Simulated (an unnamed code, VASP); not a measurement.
# Cross-check of HfS2 (1T-HfS2 bilayer, AA) between VASP and the unnamed code, part 2 of 2

Wanted: the spread between two codes on one cell, functional and k mesh. Of the first pair: The structure shown is the start of the unnamed-code relaxation below; VASP solves that cell, so the two are compared at the walk's first step.

VASP 6.6.1 and the unnamed code.

So far: The structure; the unnamed code: relaxation, RPBE with D3(BJ).

## Step 3: VASP: single point, RPBE with D3(BJ), start cell, pair 1

Level of this step: RPBE with D3(BJ); plane waves and PAW (S, Hf_pv) (VASP).

The same cell, functional, mesh and smearing now go to VASP, with its own data sets.

Lines of VASP's logs that name or quote its potential files are left out.

INCAR

```
SYSTEM = HfS2
PREC = Accurate
ENCUT = 400
EDIFF = 1E-06
NELM = 120
ISMEAR = -1
SIGMA = 0.05
LREAL = .FALSE.
ALGO = Normal
GGA = RP
IVDW = 12
NBANDS = 28
LASPH = .TRUE.
LORBIT = 11
LWAVE = .FALSE.
LCHARG = .FALSE.
ISIF = 2
LDIPOL = .TRUE.
IDIPOL = 3
DIPOL = 0.5 0.5 0.322
LVHAR = .TRUE.
GGA_COMPAT = .FALSE.
EFERMI = MIDGAP
NELMDL = -8
KPAR = 2
```

POSCAR

```
HfS2
1.0
    3.6400000000      0.0000000000      0.0000000000
   -1.8200000000      3.1523320000      0.0000000000
    0.0000000000      0.0000000000     42.6486370000
S Hf
4 2
Direct
    0.6666666138      0.3333332276      0.2110266736
    0.3333333862      0.6666667724      0.2863434768
    0.6666666138      0.3333332276      0.3566857014
    0.3333333862      0.6666667724      0.4320025046
    0.0000000000      0.0000000000      0.2486850869
    0.0000000000      0.0000000000      0.3943441147
```

KPOINTS

```
Automatic mesh
0
Gamma
12 12 1
0 0 0
```

Potentials, in the order of the species: S and Hf_pv (PBE family, release 64).

Command:

```
> mpirun -np 2 vasp_std
```

Numbers of over 12 decimals in the logs are rounded to 6 here.

Output:

```text
[banner, memory and clock lines left out]
running    2 mpi-ranks, on    1 nodes
 distrk:  each k-point on    1 cores,    2 groups
 distr:  one band on    1 cores,    1 groups

 POSCAR found type information on POSCAR S Hf
 POSCAR found :  2 types and       6 ions
|                                                                             |
|               ----> ADVICE to this user running VASP <----                  |
|                                                                             |
|     You enforced a specific xc type in the INCAR file but a different       |
|     [... a line on the potential file left out ...]
|     I HOPE YOU KNOW WHAT YOU ARE DOING!                                     |
|                                                                             |

 LDA part: xc-table for (Slater+PW92), standard interpolation
 POSCAR, INCAR and KPOINTS ok, starting setup
 FFT: planning ... GRIDC
 FFT: planning ... GRID_SOFT
 FFT: planning ... GRID
 WAVECAR not read
 entering main loop
       N       E                     dE             d eps       ncg     rms          rms(c)
DAV:   1     0.259607222585E+03    0.25961E+03   -0.16853E+04  1368   0.959E+02
DAV:   2    -0.104478009974E+02   -0.27006E+03   -0.26575E+03  1512   0.209E+02
DAV:   3    -0.463601617248E+02   -0.35912E+02   -0.35736E+02  1212   0.749E+01
DAV:   4    -0.474248898320E+02   -0.10647E+01   -0.10596E+01  1392   0.156E+01
DAV:   5    -0.474534091396E+02   -0.28519E-01   -0.28493E-01  1428   0.247E+00
DAV:   6    -0.474545532783E+02   -0.11441E-02   -0.11440E-02  1468   0.485E-01
DAV:   7    -0.474545956200E+02   -0.42342E-04   -0.42340E-04  1468   0.835E-02
DAV:   8    -0.474545968982E+02   -0.12782E-05   -0.12781E-05  1340   0.145E-02    0.574E+01
DAV:   9    -0.435489125328E+02    0.39057E+01   -0.14454E+01  1148   0.137E+01    0.443E+01
DAV:  10    -0.436222738164E+02   -0.73361E-01   -0.51715E+00  1244   0.115E+01    0.104E+01
DAV:  11    -0.434335204757E+02    0.18875E+00   -0.82486E-01  1144   0.471E+00    0.365E+00
DAV:  12    -0.434062292057E+02    0.27291E-01   -0.20140E-01  1268   0.204E+00    0.140E+00
DAV:  13    -0.434055932593E+02    0.63595E-03   -0.14643E-02  1332   0.620E-01    0.573E-01
DAV:  14    -0.434056284574E+02   -0.35198E-04   -0.22127E-03  1328   0.224E-01    0.479E-01
[...]
DAV:  20    -0.434059513438E+02   -0.11493E-03   -0.16036E-05  1008   0.108E-02    0.788E-03
DAV:  21    -0.434060030511E+02   -0.51707E-04   -0.17956E-06   980   0.517E-03    0.258E-03
DAV:  22    -0.434060384128E+02   -0.35362E-04   -0.75953E-07   772   0.317E-03    0.246E-03
DAV:  23    -0.434060520210E+02   -0.13608E-04   -0.20221E-07   668   0.146E-03    0.137E-03
DAV:  24    -0.434060658567E+02   -0.13836E-04   -0.39229E-07   724   0.146E-03    0.125E-03
DAV:  25    -0.434060704725E+02   -0.46158E-05   -0.12901E-07   652   0.934E-04    0.472E-04
DAV:  26    -0.434060725666E+02   -0.20941E-05   -0.66912E-08   624   0.601E-04    0.406E-04
DAV:  27    -0.434060734395E+02   -0.87289E-06   -0.23791E-08   564   0.418E-04
   1 F= -.52068800E+02 E0= -.52068794E+02  d E =-.126563E-04
```

Hardware: 2 MPI ranks of AMD EPYC 7B13 (Zen 3), shared host.

OUTCAR, selected parts (step 3):

```text
ion  position               nearest neighbor table
   1  0.667  0.333  0.211-   5 2.65   5 2.65   5 2.65
   2  0.333  0.667  0.286-   5 2.64   5 2.64   5 2.64
   3  0.667  0.333  0.357-   6 2.65   6 2.65   6 2.65
   4  0.333  0.667  0.432-   6 2.64   6 2.64   6 2.64
   5  0.000  0.000  0.249-   2 2.64   2 2.64   2 2.64   1 2.65   1 2.65   1 2.65
   6  0.000  0.000  0.394-   4 2.64   4 2.64   4 2.64   3 2.65   3 2.65   3 2.65

  LATTYP: Found a hexagonal cell.
 ALAT       =     3.6400000000
 C/A-ratio  =    11.7166585165

 Subroutine GETGRP returns: Found 12 space group operations
 (whereof  6 operations were pure point group operations)

The static configuration has the point symmetry C_3v.
 The point group associated with its full space group is D_3d.

 Found     19 irreducible k-points:

   k-points           NKPTS =     19   k-points in BZ     NKDIM =     19   number of bands    NBANDS=     28

   dimension x,y,z NGX =    24 NGY =   24 NGZ =  280
   dimension x,y,z NGXF=    48 NGYF=   48 NGZF=  560

   ENCUT  =  400.0 eV  29.40 Ry    5.42 a.u.   5.94  5.94 69.55*2*pi/ulx,y,z

   NELECT =      44.0000    total number of electrons

 k-points in reciprocal lattice and weights: Automatic mesh
   0.00000000  0.00000000  0.00000000       0.007
   0.08333333  0.00000000  0.00000000       0.042
   0.16666667  0.00000000  0.00000000       0.042
   0.25000000  0.00000000  0.00000000       0.042
   0.33333333 -0.00000000  0.00000000       0.042
   0.41666667 -0.00000000  0.00000000       0.042
   0.50000000  0.00000000  0.00000000       0.021
   0.08333333  0.08333333  0.00000000       0.042
   0.16666667  0.08333333  0.00000000       0.083
[...]
0.33333333  0.25000000  0.00000000       0.083
   0.33333333  0.33333333  0.00000000       0.014

 dipolmoment           0.000000      0.000000      0.000014 electrons x Angstroem

 average (electrostatic) potential at core
       1 -94.1232       2 -94.1542       3 -94.1541       4 -94.1230       5 -46.6976
       6 -46.6975

 E-fermi :  -3.1324

 k-point     1 :       0.0000    0.0000    0.0000
  band No.  band energies     occupation
    ...
     18      -4.2400      2.00000
     19      -3.6004      1.99983
     20      -3.6004      1.99983
     21      -3.5349      1.99936
     22      -3.5349      1.99936
     23      -1.5174      0.00000
     24      -1.5174      0.00000
     25      -1.5031      0.00000
     26      -1.5031      0.00000
     27      -1.3940      0.00000
    ...

 k-point     2 :       0.0833    0.0000    0.0000
  band No.  band energies     occupation
    ...
     18      -4.2139      2.00000
     19      -4.0296      2.00000
     20      -4.0027      2.00000
     21      -3.7733      1.99999
     22      -3.6982      1.99998
     23      -1.5631      0.00000
     24      -1.5529      0.00000
     25      -1.3143      0.00000
     26      -1.3020      0.00000
     27      -1.2252      0.00000
    ...

 k-point     3 :       0.1667    0.0000    0.0000
  band No.  band energies     occupation
    ...
     18      -4.9625      2.00000
     19      -4.5185      2.00000
     20      -4.1082      2.00000
     21      -4.1029      2.00000
     22      -4.0213      2.00000
     23      -1.8166      0.00000
     24      -1.7896      0.00000
     25      -0.8842      0.00000
     26      -0.8814      0.00000
     27      -0.8765      0.00000
    ...

 Edisp (eV)   -8.66273

  Total     -14.10467   -14.10467   -15.65982    -0.00000     0.00000     0.00000
  in kB     -46.17800   -46.17798   -51.26949    -0.00000     0.00000     0.00000
  external pressure =      -47.88 kB  Pullay stress =        0.00 kB

  energy-cutoff  :      400.00
  volume of cell :      489.37
      direct lattice vectors                 reciprocal lattice vectors
     3.640000000  0.000000000  0.000000000     0.274725275  0.158612735  0.000000000
    -1.820000000  3.152332000  0.000000000     0.000000000  0.317225470  0.000000000
     0.000000000  0.000000000 42.648637000     0.000000000  0.000000000  0.023447408

 POSITION                                       TOTAL-FORCE (eV/Angst)
 -----------------------------------------------------------------------------------
      1.82000      1.05078      9.00000         0.000000      0.000000      2.309953
      0.00000      2.10155     12.21216         0.000000      0.000000     -2.192402
      1.82000      1.05078     15.21216        -0.000000     -0.000000      2.192402
      0.00000      2.10155     18.42432        -0.000000      0.000000     -2.309953
      0.00000      0.00000     10.60608        -0.000000      0.000000      0.066759
      0.00000      0.00000     16.81824         0.000000      0.000000     -0.066759
 -----------------------------------------------------------------------------------
    total drift:                                0.000000     -0.000000      0.001823

  FREE ENERGIE OF THE ION-ELECTRON SYSTEM (eV)
  ---------------------------------------------------
  free  energy   TOTEN  =       -52.0687998477 eV

  energy  without entropy=      -52.0687871914  energy(sigma->0) =      -52.06879352

 vacuum level on the upper side and lower side of the slab         2.658         2.658

 total charge
# of ion       s       p       d       tot
------------------------------------------
    1        1.350   2.373   0.000   3.723
    2        1.351   2.374   0.000   3.726
    3        1.351   2.374   0.000   3.726
    4        1.350   2.373   0.000   3.723
    5        0.294   6.433   1.303   8.030
    6        0.294   6.433   1.303   8.030
--------------------------------------------------
tot          5.990  22.360   2.607  30.957

[... 3 further parts left out ...]
```

The gap is read on the k-mesh alone, so it is an upper bound where the band edges lie off the mesh. Harder data sets than Hf_pv exist (the GW ones), and pressures, volumes and forces can shift noticeably with them. The PAW data sets were made with PBE, which is usual practice but a small mismatch for other functionals.

## Step 4: Differences

Known differences besides the potentials themselves: the unnamed code cuts the interaction across the vacuum, VASP repeats the sheet with a dipole correction (LDIPOL); the data sets hold 76 valence electrons in the unnamed code (on its default PAW (the set named soft_2) files) and 44 in VASP; the cutoff is 420 eV in the unnamed code and 400 eV in VASP; the unnamed code makes its cores anew for this functional, VASP keeps those of its PBE data sets. Total energies have different zeros and are not compared.

Forces (eV/Å; atoms numbered as in POSCAR):

```csv
atom,"unnamed code x, y, z","VASP x, y, z"
S1,"0.000, 0.000, 2.243","0.000, 0.000, 2.310"
S2,"0.000, 0.000, -2.125","0.000, 0.000, -2.192"
S3,"0.000, 0.000, 2.125","0.000, 0.000, 2.192"
S4,"0.000, 0.000, -2.243","0.000, 0.000, -2.310"
Hf5,"0.000, 0.000, 0.067","0.000, 0.000, 0.067"
Hf6,"0.000, 0.000, -0.067","0.000, 0.000, -0.067"
```

The forces differ by 32 meV/Å r.m.s., which is 3.0 % of the r.m.s. force of 1.062 eV/Å (both taken over all components). Where the cell holds vacuum, a pressure given here is an average over it and none of the material.

## Step 5: unnamed code: relaxation, RPBE with D3(BJ)

This run makes the geometry at which the two programs are then compared.

The structure compared here is the end of the unnamed-code relaxation.

This is the run of step 2 again, met here at its other cell.

## Step 6: VASP: single point, RPBE with D3(BJ), relaxed cell, pair 2

The same cell, functional, mesh and smearing now go to VASP, with its own data sets.

INCAR is that of step 3.

POSCAR

```
HfS2
1.0
    3.4318328206      0.0000000000      0.0000000000
   -1.7159164103      2.9720544042      0.0000000000
    0.0000000000      0.0000000000     42.6486367660
S Hf
4 2
Direct
    0.6666666667      0.3333333333      0.2236911685
    0.3333333333      0.6666666667      0.2940366023
    0.6666666667      0.3333333333      0.3489925883
    0.3333333333      0.6666666667      0.4193380221
    0.0000000000      0.0000000000      0.2589411821
    0.0000000000      0.0000000000      0.3840880086
```

KPOINTS is that of step 3.

Command:

```
> mpirun -np 2 vasp_std
```

Output:

```text
[banner, memory and clock lines left out]
running    2 mpi-ranks, on    1 nodes
[...]
[... a notice as in an earlier step ...]

 LDA part: xc-table for (Slater+PW92), standard interpolation
 POSCAR, INCAR and KPOINTS ok, starting setup
[...]
entering main loop
       N       E                     dE             d eps       ncg     rms          rms(c)
DAV:   1     0.280557485685E+03    0.28056E+03   -0.17253E+04  1336   0.973E+02
DAV:   2    -0.100507146979E+02   -0.29061E+03   -0.28431E+03  1496   0.226E+02
DAV:   3    -0.446941410073E+02   -0.34643E+02   -0.34406E+02  1268   0.774E+01
DAV:   4    -0.456020703791E+02   -0.90793E+00   -0.90418E+00  1380   0.146E+01
[...]
DAV:  26    -0.427294899662E+02   -0.43649E-05   -0.10352E-07   732   0.740E-04    0.239E-04
DAV:  27    -0.427294910033E+02   -0.10370E-05   -0.23071E-08   656   0.385E-04    0.332E-04
DAV:  28    -0.427294918978E+02   -0.89454E-06   -0.18149E-08   640   0.280E-04
   1 F= -.53640243E+02 E0= -.53640169E+02  d E =-.147803E-03
```

Parts of OUTCAR (step 6):

```text
 Edisp (eV)  -10.91075

  Total      -0.46581    -0.46581    -0.42957     0.00000     0.00000    -0.00000
  in kB      -1.71568    -1.71568    -1.58217     0.00000     0.00000    -0.00000
  external pressure =       -1.67 kB  Pullay stress =        0.00 kB

 POSITION                                       TOTAL-FORCE (eV/Angst)
 -----------------------------------------------------------------------------------
      1.71592      0.99068      9.54012        -0.000000      0.000000      0.065590
     -0.00000      1.98137     12.54026         0.000000     -0.000000     -0.066217
      1.71592      0.99068     14.88406        -0.000000      0.000000      0.066217
     -0.00000      1.98137     17.88419        -0.000000     -0.000000     -0.065590
      0.00000      0.00000     11.04349         0.000000      0.000000     -0.004588
      0.00000      0.00000     16.38083         0.000000      0.000000      0.004588
 -----------------------------------------------------------------------------------
    total drift:                               -0.000000      0.000000     -0.000004

  FREE ENERGIE OF THE ION-ELECTRON SYSTEM (eV)
  ---------------------------------------------------
  free  energy   TOTEN  =       -53.6402426195 eV

  energy  without entropy=      -53.6400948161  energy(sigma->0) =      -53.64016872

[... 1 part as in an earlier step ...]

[... 2 further parts left out ...]
[key lines of the parts left out:]
E-fermi :  -2.7058
```

## Step 7: Differences

What differs besides the data sets and the points named for the pairs above, as far as they apply: the data sets hold 76 valence electrons in the unnamed code (on its default PAW (the set named soft_2) files) and 44 in VASP. Total energies have different zeros and are not compared.

Compared:

```csv
quantity,unnamed code,VASP,difference
gap on the k mesh (eV),0.501,0.531,-0.030
```

Forces (eV/Å; atoms numbered as in POSCAR):

```csv
atom,"unnamed code x, y, z","VASP x, y, z"
S1,"0.000, 0.000, -0.003","0.000, 0.000, 0.066"
S2,"0.000, 0.000, 0.002","0.000, 0.000, -0.066"
S3,"0.000, 0.000, -0.002","0.000, 0.000, 0.066"
S4,"0.000, 0.000, 0.003","0.000, 0.000, -0.066"
Hf5,"0.000, 0.000, -0.001","0.000, 0.000, -0.005"
Hf6,"0.000, 0.000, 0.001","0.000, 0.000, 0.005"
```

The forces differ by 32 meV/Å r.m.s., where the r.m.s. force is 0.001 eV/Å in the unnamed code and 0.031 eV/Å in VASP: the atoms lie near their places of rest in the unnamed code, so a percentage would say little (all taken over all components). A gap on the mesh is an upper bound, since the band edges may lie between its points; neither run holds spin-orbit coupling, which can move the band edges of a compound of Hf. Where the cell holds vacuum, a pressure given here is an average over it and none of the material.

## Step 8: Other set-ups

Further runs change the set-up of one program: the unnamed code's method, potentials or start, or VASP's data sets, cutoff or form of LDA. The table gives the unnamed code less VASP for each quantity, since a change that brings one quantity closer may part another.

```csv
run,r.m.s. force difference (meV/Å),gap on the k mesh (eV)
as above,32,-0.030
VASP with the data sets S and Hf_sv and a cutoff of 520 eV,25,-0.031
```

## Step 9: Outcome

```json
{"r.m.s. force difference (single point, RPBE with D3(BJ), start cell, pair 1)": "3.0 % of the r.m.s. force", "r.m.s. force difference (single point, RPBE with D3(BJ), relaxed cell, pair 2)": "32 meV/Å"}
```

What this shows: The r.m.s. force difference is 32 meV/Å (single point, RPBE with D3(BJ), relaxed cell, pair 2), beyond the 12 meV/Å picked in this series as the mark of a large difference. The data sets hold unlike numbers of valence electrons (76 in the unnamed code and 44 in VASP), so part of the differences may come from the potentials. For single point, RPBE with D3(BJ), relaxed cell, pair 2, no further run moves any of the tabulated differences by more than a quarter of its size. Such differences can come from data sets, numerical settings and the points named under the comparisons, not from the functional's error against experiment.

[Lines on the potential files, build, host, timing and source positions are cut from VASP's logs without a mark.]

[Logs are printed without paths, hosts, clocks, repeated set-up lines and the standing remarks that a program may print on its own settings, such as how far it seeks lower states.]

[Hosts, paths, dates, database ids (printed as entryN), source tags and the programs' standing remarks are cut or masked in the printed files.]

[VASP runs that did not converge can be left out without a line of their own.]
